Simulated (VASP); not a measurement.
Computed with r2SCAN+rVV10, VASP's PBE PAW potentials (set 64) (plane waves; VASP 6.6.1).

The input files of a VASP run:

### POSCAR
```
HgS
1.0
  0.0000000000   2.9258500000   2.9258500000
  2.9258500000   0.0000000000   2.9258500000
  2.9258500000   2.9258500000   0.0000000000
Hg S
1 1
Cart
  0.0000000000   0.0000000000   0.0000000000
  1.4629250000   1.4629250000   1.4629250000
```

INCAR:
```
! general
SYSTEM   = HgS
PREC     = Accurate
ENCUT    = 400
LREAL    = .False.
LASPH    = .True.

! electronic loop
EDIFF    = 1E-6
NELM     = 100
ALGO     = Normal
LMAXMIX  = 6
LMIXTAU  = .True.

! smearing
ISMEAR   = 0
SIGMA    = 0.05

! functional
METAGGA  = R2SCAN
LUSE_VDW = .True.
BPARAM   = 11.95
CPARAM   = 0.0093

! ions
IBRION   = 2
NSW      = 60
ISIF     = 3
EDIFFG   = -0.01

! output
LWAVE    = .False.
LCHARG   = .False.
```

KPOINTS:
```
K-points
0
gamma
7 7 7
0 0 0
```

POTCAR, in this order: Hg S (PBE.64 set). Program: vasp_std.

Energy and stress use the plane-wave basis of the starting cell. Unless said otherwise, spin-orbit coupling is left out, though it shifts the bands of the heavy elements here.

### Question
Estimate the energy per atom (σ→0), volume per atom, band gap (on the k-mesh).

### Answer

```
Property                                                    Result
------------------------  ----------------------------------------
energy per atom (σ→0)                              -28.639 eV/atom
band gap (on the k-mesh)  none (metal, semimetal or under 0.01 eV)
volume per atom                                      25.78 Å³/atom
```

File OSZICAR:
```
...
DAV:   7    -0.572772792499E+02   -0.27670E-03   -0.14672E-04   520   0.154E-01    0.131E-02
DAV:   8    -0.572772672140E+02    0.12036E-04   -0.11050E-05   550   0.430E-02    0.107E-02
DAV:   9    -0.572772810180E+02   -0.13804E-04   -0.14365E-05   525   0.397E-02    0.661E-03
DAV:  10    -0.572772795501E+02    0.14680E-05   -0.27885E-06   530   0.208E-02    0.264E-03
DAV:  11    -0.572772814557E+02   -0.19057E-05   -0.18937E-07   280   0.621E-03    0.160E-03
DAV:  12    -0.572772798333E+02    0.16224E-05   -0.15506E-07   275   0.530E-03    0.522E-04
DAV:  13    -0.572772807730E+02   -0.93974E-06   -0.26768E-08   275   0.233E-03
   3 F= -.57277281E+02 E0= -.57277168E+02  d E =-.868533E-02
```

The structure comes from a measured HgS entry (F-43m) of the Crystallography Open Database, whose conditions weren't checked. This run relaxes it. Symmetry was kept, so distortions that lower it aren't found.
